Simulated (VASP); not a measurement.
# TaO2 (P-3m1) in VASP: notebook, part 2 of 2

VASP 6.6.1. Earlier steps stand in the parts before.

**3. Single point, r2SCAN, collinear spin**

Contents of POSCAR:

```
TaO2
1.0
    3.0581142731      0.0000000000      0.0000000000
   -1.5290571365      2.6484046482      0.0000000000
    0.0000000000      0.0000000000      4.8659074844
Ta O
1 2
Direct
    0.0000000000      0.0000000000      0.0000000000
    0.3333333333      0.6666666667      0.2215345398
    0.6666666667      0.3333333333      0.7784654602
```

Contents of INCAR.step1:

```
SYSTEM = TaO2
PREC = Accurate ; ENCUT = 520
ISMEAR = 0 ; SIGMA = 0.1
LREAL = .FALSE. ; LASPH = .TRUE.
NELM = 150 ; ISPIN = 2
MAGMOM = 1 0 0 ; LMAXMIX = 4
NBANDS = 22 ; GGA = PE
ALGO = Normal ; EDIFF = 1E-4
LWAVE = .TRUE. ; LCHARG = .FALSE.
```

Contents of INCAR.step2:

```
SYSTEM = TaO2
PREC = Accurate ; ENCUT = 520
EDIFF = 1E-7 ; ISMEAR = 0
SIGMA = 0.1 ; LREAL = .FALSE.
LASPH = .TRUE. ; NELM = 150
ALGO = Normal ; ISIF = 2
LWAVE = .FALSE. ; LCHARG = .FALSE.
ISPIN = 2 ; MAGMOM = 1 0 0
LORBIT = 11 ; LMAXMIX = 4
METAGGA = R2SCAN ; LMIXTAU = .TRUE.
NBANDS = 22 ; ISTART = 1
```

Contents of KPOINTS:

```
regular mesh
0
G
  18 18 10
  0 0 0
```

Potentials or basis: VASP PAW PBE potentials, release 64 (Ta_pv, O).

Launch:

```bash
> cat potpaw_PBE.64/Ta_pv/POTCAR potpaw_PBE.64/O/POTCAR > POTCAR
> cp INCAR.step1 INCAR
> mpirun -np 1 vasp_std > vasp.out
> cp INCAR.step2 INCAR
> mpirun -np 1 vasp_std > vasp.out
```

OUTCAR:

```text
SYSTEM = TaO2
   PREC = Accurate
   ENCUT = 520
   EDIFF = 1E-7
   ISMEAR = 0
   LREAL = .FALSE.
   LASPH = .TRUE.
   NELM = 150
   ISIF = 2
   ISPIN = 2
   LORBIT = 11
   METAGGA = R2SCAN
   ISTART = 1

 ion  position               nearest neighbor table
   1  0.000  0.000  0.000-   2 2.07   3 2.07   2 2.07   3 2.07   3 2.07   2 2.07
   2  0.333  0.667  0.222-   1 2.07   1 2.07   1 2.07
   3  0.667  0.333  0.778-   1 2.07   1 2.07   1 2.07

  LATTYP: Found a hexagonal cell.
 ALAT       =     3.0581142731
 C/A-ratio  =     1.5911463895

  Lattice vectors:

 A1 = (   3.0581142731,   0.0000000000,   0.0000000000)
 A2 = (  -1.5290571365,   2.6484046482,   0.0000000000)
 A3 = (   0.0000000000,   0.0000000000,   4.8659074844)

Analysis of symmetry for initial positions (statically):
=====================================================================
 Subroutine PRICEL returns:
 Original cell was already a primitive cell.
[... 1397 lines left out ...]
     21      17.7639      0.00000
     22      19.4332      0.00000

 [... further k-points ...]

------------------------ aborting loop because EDIFF is reached ----------------------------------------

  FORCE on cell =-STRESS in cart. coord.  units (eV):
  Direction    XX          YY          ZZ          XY          YZ          ZX
  --------------------------------------------------------------------------------------
  -------------------------------------------------------------------------------------
  Total        0.4018274      0.4018274      0.1610753      0.0000000      0.0000000      0.0000000
  in kB       16.3360931     16.3360931      6.5484375      0.0000000      0.0000000      0.0000000
  external PRESSURE =      13.0735413 kB  Pullay stress =       0.0000000 kB

 VOLUME and BASIS-vectors are now :
 -----------------------------------------------------------------------------
  energy-cutoff  :      520.00
  volume of cell :       39.41
      direct lattice vectors                 reciprocal lattice vectors
     3.058114273  0.000000000  0.000000000     0.326998899  0.188792902  0.000000000
    -1.529057137  2.648404648  0.000000000     0.000000000  0.377585805  0.000000000
     0.000000000  0.000000000  4.865907484     0.000000000  0.000000000  0.205511511

 POSITION                                       TOTAL-FORCE (eV/Angst)
 -----------------------------------------------------------------------------------
      0.00000      0.00000      0.00000        -0.000000      0.000000      0.000000
     -0.00000      1.76560      1.07797         0.000000      0.000000      0.092456
      1.52906      0.88280      3.78794        -0.000000     -0.000000     -0.092456
 -----------------------------------------------------------------------------------
    total drift:                                0.000000     -0.000000      0.000000

  FREE ENERGIE OF THE ION-ELECTRON SYSTEM (eV)
  ---------------------------------------------------
  free  energy   TOTEN  =       -67.9296744341 eV

  energy  without entropy=      -67.9227340972  energy(sigma->0) =      -67.92620427

 total charge

# of ion       s       p       d       tot
------------------------------------------
    1        0.319   6.274   2.238   8.831
    2        1.576   3.500   0.000   5.076
    3        1.576   3.500   0.000   5.076
--------------------------------------------------
tot          3.472  13.274   2.238  18.984

 magnetization (x)

# of ion       s       p       d       tot
------------------------------------------
    1        0.009   0.002   0.456   0.467
    2        0.002   0.031   0.000   0.033
    3        0.002   0.031   0.000   0.033
--------------------------------------------------
tot          0.013   0.065   0.456   0.534
```

OUTCAR.step1:

```text
SYSTEM = TaO2
   PREC = Accurate
   ENCUT = 520
   ISMEAR = 0
   LREAL = .FALSE.
   LASPH = .TRUE.
   NELM = 150
[... 1446 lines left out ...]
      0.00000      0.00000      0.00000         0.000000      0.000000      0.000000
     -0.00000      1.76560      1.07797         0.000000      0.000000      0.598403
      1.52906      0.88280      3.78794        -0.000000     -0.000000     -0.598403
 -----------------------------------------------------------------------------------
    total drift:                                0.000000     -0.000000      0.000000

  FREE ENERGIE OF THE ION-ELECTRON SYSTEM (eV)
  ---------------------------------------------------
  free  energy   TOTEN  =       -28.6073914879 eV

  energy  without entropy=      -28.5952751639  energy(sigma->0) =      -28.60133333
```

OSZICAR.step1:

```text
N       E                     dE             d eps       ncg     rms          rms(c)
DAV:   1     0.171327377132E+03    0.17133E+03   -0.12661E+04 29064   0.104E+03
DAV:   2    -0.254141610563E+02   -0.19674E+03   -0.18985E+03 34150   0.310E+02
DAV:   3    -0.334252031198E+02   -0.80110E+01   -0.79502E+01 34912   0.609E+01
DAV:   4    -0.334774843055E+02   -0.52281E-01   -0.52271E-01 32388   0.547E+00
DAV:   5    -0.334778769845E+02   -0.39268E-03   -0.39261E-03 35506   0.447E-01    0.288E+01
DAV:   6    -0.288280336042E+02    0.46498E+01   -0.18511E+01 32514   0.319E+01    0.113E+01
DAV:   7    -0.286542313289E+02    0.17380E+00   -0.15893E+00 30390   0.841E+00    0.885E+00
DAV:   8    -0.286226733787E+02    0.31558E-01   -0.28209E-01 32208   0.433E+00    0.293E+00
DAV:   9    -0.286096739580E+02    0.12999E-01   -0.13356E-02 31128   0.966E-01    0.752E-01
DAV:  10    -0.286076100308E+02    0.20639E-02   -0.26027E-03 33384   0.404E-01    0.160E-01
DAV:  11    -0.286073789100E+02    0.23112E-03   -0.17819E-03 31770   0.317E-01    0.352E-02
DAV:  12    -0.286073914879E+02   -0.12578E-04   -0.46730E-05 19782   0.552E-02
   1 F= -.28607391E+02 E0= -.28601333E+02  d E =-.121163E-01  mag=     0.2198
```

Wall time 52 min (1 thread of Oxide Virtual Turin-like, shared host); peak memory 0.47 GiB.

What came out:

| Quantity | Value |
| --- | --- |
| Free energy | -67.9297 eV |
| Pressure | 1.3 GPa |
| Largest force | 0.092 eV/Å |
| Net moment | 0.66 μB per cell |
| Site moments | Ta +0.47; O +0.03 μB |
| Valence electrons inside the program's atomic spheres | Ta 8.83; O 5.08 |

Forces in eV/Å, atoms in the order of the input:
```
Ta   0.000  0.000  0.000
O    0.000  0.000  0.092
O    0.000  0.000 -0.092
```

Stress tensor (GPa, compression positive):
```
1.63 0.00 0.00
0.00 1.63 0.00
0.00 0.00 0.65
```

Levels at points of the mesh, in eV from the Fermi level:
Spin up:
```tsv
k point	band 10	band 11	band 12	band 13	band 14	band 15
(0.00, 0.00, 0.00)	-4.73	-4.60	-0.36	-0.36	1.52	2.58
(0.50, 0.00, 0.00)	-5.47	-5.45	-0.89	1.86	2.11	5.55
(0.00, 0.00, 0.50)	-4.79	-4.79	-0.40	-0.40	1.52	4.40
(0.50, 0.00, 0.50)	-5.33	-4.88	-0.87	1.96	2.10	5.37
```
Spin down:
```csv
k point,band 9,band 10,band 11,band 12,band 13,band 14
"(0.00, 0.00, 0.00)",-4.66,-4.66,-4.47,0.47,0.47,2.03
"(0.50, 0.00, 0.00)",-6.30,-5.37,-5.36,-0.28,2.41,2.92
"(0.00, 0.00, 0.50)",-5.69,-4.71,-4.71,0.44,0.44,2.03
"(0.50, 0.00, 0.50)",-6.26,-5.25,-4.75,-0.25,2.53,2.91
```

Caveat: the PAW data sets were made with another functional, which shifts forces and pressure a little; spin-orbit coupling is left out, which moves the levels of the heavy elements.

**4. Single point, r2SCAN, collinear spin**

POSCAR is that of step 3.

Contents of INCAR.step1:

```
SYSTEM = TaO2
PREC = Accurate
ENCUT = 520
ISMEAR = 0
SIGMA = 0.1
LREAL = .False.
LASPH = .True.
NELM = 150
ISPIN = 2
MAGMOM = 0.5 0 0
LMAXMIX = 4
NBANDS = 22
GGA = PE
ALGO = Normal
EDIFF = 1E-4
LWAVE = .True.
LCHARG = .False.
```

Contents of INCAR.step2:

```
SYSTEM = TaO2
PREC = Accurate
ENCUT = 520
EDIFF = 1E-6
ISMEAR = 0
SIGMA = 0.1
LREAL = .False.
LASPH = .True.
NELM = 150
ALGO = Normal
ISIF = 2
LWAVE = .False.
LCHARG = .True.
ISPIN = 2
MAGMOM = 0.5 0 0
LORBIT = 11
LMAXMIX = 4
METAGGA = R2SCAN
LMIXTAU = .True.
LELF = .True.
LVHAR = .True.
NBANDS = 22
ISTART = 1
```

Contents of KPOINTS:

```
regular mesh
0
Gamma
  18 18 10
  0 0 0
```

Potentials or basis: VASP PAW PBE potentials, release 64 (Ta_pv, O).

Launch:

```bash
> cat potpaw_PBE.64/Ta_pv/POTCAR potpaw_PBE.64/O/POTCAR > POTCAR
> cp INCAR.step1 INCAR
> mpirun -np 1 vasp_std > vasp.out
> cp INCAR.step2 INCAR
> mpirun -np 1 vasp_std > vasp.out
```

OUTCAR:

```text
SYSTEM = TaO2
   PREC = Accurate
   ENCUT = 520
   EDIFF = 1E-6
   ISMEAR = 0
   LREAL = .False.
   LASPH = .True.
   NELM = 150
   ISIF = 2
   ISPIN = 2
   LORBIT = 11
   METAGGA = R2SCAN
   ISTART = 1

 ion  position               nearest neighbor table
   1  0.000  0.000  0.000-   2 2.07   3 2.07   2 2.07   3 2.07   3 2.07   2 2.07
   2  0.333  0.667  0.222-   1 2.07   1 2.07   1 2.07
   3  0.667  0.333  0.778-   1 2.07   1 2.07   1 2.07

  LATTYP: Found a hexagonal cell.
 ALAT       =     3.0581142731
 C/A-ratio  =     1.5911463895

  Lattice vectors:

 A1 = (   3.0581142731,   0.0000000000,   0.0000000000)
 A2 = (  -1.5290571365,   2.6484046482,   0.0000000000)
 A3 = (   0.0000000000,   0.0000000000,   4.8659074844)

Analysis of symmetry for initial positions (statically):
=====================================================================
 Subroutine PRICEL returns:
 Original cell was already a primitive cell.

 Routine SETGRP: Setting up the symmetry group for a
 hexagonal supercell.

 Subroutine GETGRP returns: Found 12 space group operations
 (whereof 12 operations were pure point group operations)
 out of a pool of 24 trial point group operations.

The static configuration has the point symmetry D_3d.

Analysis of symmetry for dynamics (positions and initial velocities):
=====================================================================
 Subroutine PRICEL returns:
 Original cell was already a primitive cell.

 Routine SETGRP: Setting up the symmetry group for a
 hexagonal supercell.

 Subroutine GETGRP returns: Found 12 space group operations
 (whereof 12 operations were pure point group operations)
 out of a pool of 24 trial point group operations.

The dynamic configuration has the point symmetry D_3d.

Analysis of structural, dynamic, and magnetic symmetry:
=====================================================================
[... 157 lines left out ...]
  free energy    TOTEN  =       -67.92967429 eV

  energy without entropy =      -67.92273397  energy(sigma->0) =      -67.92620413

 E-fermi :   4.6719     XC(G=0): -11.2959

 val. band max:        4.6703973850   @ k =   0.0000   0.3333   0.3000
 cond. band min:       4.6737838451   @ k =   0.0000   0.3333   0.2000
 fundamental gap:      0.0033864601
 Fermi energy:         4.6718754332

 spin component 1

 k-point     1 :       0.0000    0.0000    0.0000
  band No.  band energies     occupation
      1     -33.6513      1.00000
      2     -33.3141      1.00000
      3     -33.3141      1.00000
      4     -18.2809      1.00000
      5     -16.2952      1.00000
      6      -4.2600      1.00000
[... 589 lines left out ...]
     21      17.5077      0.00000
     22      19.0896      0.00000

 [... further k-points ...]

 spin component 2

 k-point     1 :       0.0000    0.0000    0.0000
  band No.  band energies     occupation
      1     -33.2375      1.00000
      2     -32.9345      1.00000
      3     -32.9345      1.00000
      4     -18.1904      1.00000
      5     -16.2191      1.00000
      6      -4.0507      1.00000
[... 589 lines left out ...]
     21      17.7640      0.00000
     22      19.4333      0.00000

 [... further k-points ...]

------------------------ aborting loop because EDIFF is reached ----------------------------------------

  FORCE on cell =-STRESS in cart. coord.  units (eV):
  Direction    XX          YY          ZZ          XY          YZ          ZX
  --------------------------------------------------------------------------------------
  -------------------------------------------------------------------------------------
  Total        0.4014059      0.4014059      0.1606354      0.0000000      0.0000000      0.0000000
  in kB       16.3189573     16.3189573      6.5305523      0.0000000      0.0000000      0.0000000
  external PRESSURE =      13.0561556 kB  Pullay stress =       0.0000000 kB

 VOLUME and BASIS-vectors are now :
 -----------------------------------------------------------------------------
  energy-cutoff  :      520.00
  volume of cell :       39.41
      direct lattice vectors                 reciprocal lattice vectors
     3.058114273  0.000000000  0.000000000     0.326998899  0.188792902  0.000000000
    -1.529057137  2.648404648  0.000000000     0.000000000  0.377585805  0.000000000
     0.000000000  0.000000000  4.865907484     0.000000000  0.000000000  0.205511511

 POSITION                                       TOTAL-FORCE (eV/Angst)
 -----------------------------------------------------------------------------------
      0.00000      0.00000      0.00000        -0.000000      0.000000      0.000000
     -0.00000      1.76560      1.07797         0.000000      0.000000      0.092544
      1.52906      0.88280      3.78794        -0.000000     -0.000000     -0.092544
 -----------------------------------------------------------------------------------
    total drift:                                0.000000     -0.000000      0.000000

  FREE ENERGIE OF THE ION-ELECTRON SYSTEM (eV)
  ---------------------------------------------------
  free  energy   TOTEN  =       -67.9296742889 eV

  energy  without entropy=      -67.9227339722  energy(sigma->0) =      -67.92620413

 total charge

# of ion       s       p       d       tot
------------------------------------------
    1        0.319   6.274   2.238   8.831
    2        1.576   3.500   0.000   5.076
    3        1.576   3.500   0.000   5.076
--------------------------------------------------
tot          3.472  13.274   2.238  18.984

 magnetization (x)

# of ion       s       p       d       tot
------------------------------------------
    1        0.009   0.002   0.456   0.467
    2        0.002   0.031   0.000   0.033
    3        0.002   0.031   0.000   0.033
--------------------------------------------------
tot          0.013   0.065   0.456   0.534
```

OSZICAR.step1:

```text
N       E                     dE             d eps       ncg     rms          rms(c)
DAV:   1     0.171257507323E+03    0.17126E+03   -0.12323E+04 29064   0.101E+03
DAV:   2    -0.254740767990E+02   -0.19673E+03   -0.18986E+03 34162   0.310E+02
DAV:   3    -0.334843271899E+02   -0.80103E+01   -0.79487E+01 34926   0.609E+01
DAV:   4    -0.335366060773E+02   -0.52279E-01   -0.52267E-01 32356   0.547E+00
DAV:   5    -0.335369991042E+02   -0.39303E-03   -0.39294E-03 35490   0.448E-01    0.287E+01
DAV:   6    -0.288465079696E+02    0.46905E+01   -0.18625E+01 32460   0.319E+01    0.112E+01
DAV:   7    -0.286565331967E+02    0.18997E+00   -0.15947E+00 30138   0.841E+00    0.881E+00
DAV:   8    -0.286232294693E+02    0.33304E-01   -0.31068E-01 32232   0.455E+00    0.287E+00
DAV:   9    -0.286091186367E+02    0.14111E-01   -0.20117E-02 30828   0.119E+00    0.600E-01
DAV:  10    -0.286075345220E+02    0.15841E-02   -0.20330E-03 34184   0.355E-01    0.174E-01
DAV:  11    -0.286073027329E+02    0.23179E-03   -0.17540E-03 31606   0.313E-01    0.423E-02
DAV:  12    -0.286073299701E+02   -0.27237E-04   -0.62655E-05 20160   0.571E-02
   1 F= -.28607330E+02 E0= -.28600928E+02  d E =-.128042E-01  mag=     0.1804
```

It took 56 min on 1 thread of Oxide Virtual Turin-like, shared host; peak memory 0.47 GiB.

What came out:

```yaml
Free_energy: -67.9297 eV
Pressure: 1.3 GPa
Largest_force: 0.093 eV/Å
Net_moment: 0.66 μB per cell
Site_moments: Ta +0.47; O +0.03 μB
Valence_electrons_inside_the_program's_atomic_spheres: Ta 8.83; O 5.08
```

Forces on the atoms (eV/Å):
```
Ta   0.000  0.000  0.000
O    0.000  0.000  0.093
O    0.000  0.000 -0.093
```

Stress tensor (GPa, compression positive):
```
1.63 0.00 0.00
0.00 1.63 0.00
0.00 0.00 0.65
```

Caveat: the PAW data sets were made with another functional, which shifts forces and pressure a little; spin-orbit coupling is left out, which moves the levels of the heavy elements.
